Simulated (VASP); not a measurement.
Bulk GaN (zinc blende), without vacuum or surfaces, strained biaxially in the (001) plane as in a thick epitaxial film, normal axis and ions relaxed with PBEsol. Gaps from mBJ with SOC in VASP (PAW), over mesh and path in the folded zone of the strained cell of two formula units.

| strain (%) | gap (eV) |
|---|---|
| -1 | 2.935 |
| +0 | 2.909 |
| +1 | 2.796 |

**Question.** Take the slope on the side of tension and predict the gap at +2 %.

**Answer.** The slope is -0.113 eV per cent, which gives 2.909 + (-0.113)(+2) = 2.68 eV. The run gave 2.69 eV, +0.01 eV from the line.

Runs of the series that failed, ran out of time, didn't relax or are held back are left out.

The compound is GaN in the zinc blende structure, a metastable form; wurtzite is the usual one.
